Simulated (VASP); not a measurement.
CaF2 (fluorite): the LDA highest Γ mode (no LO-TO splitting) against the volume, with the cell scaled uniformly; LDA's own equilibrium is at 12.673 Å³/atom. VASP (PAW), 520 eV cut-off, 9×9×9 Γ-centred mesh, Gaussian smearing of 0.010 eV, potentials Ca_sv F.  Fit ln ω as a straight line in ln V.

```tsv
V (Å³/atom)	ln(ω/cm⁻¹)
11.532	5.9766
11.913	5.9318
12.293	5.8826
12.673	5.8272
13.053	5.7707
13.433	5.7278
```

Fit the rows as the text says and predict the value at 11.152.

The slope is -1.67, a mode Grüneisen parameter of 1.67. The line misses the rows by up to 0.0065 and gives 6.0386 at 11.152. The run gave 6.0299, -0.0087 from the line.

The slope between neighbouring rows changes unevenly, which points to numerical scatter in the frequencies. A miss this small therefore can't be read as curvature alone.

The compound is CaF2 in the fluorite structure.
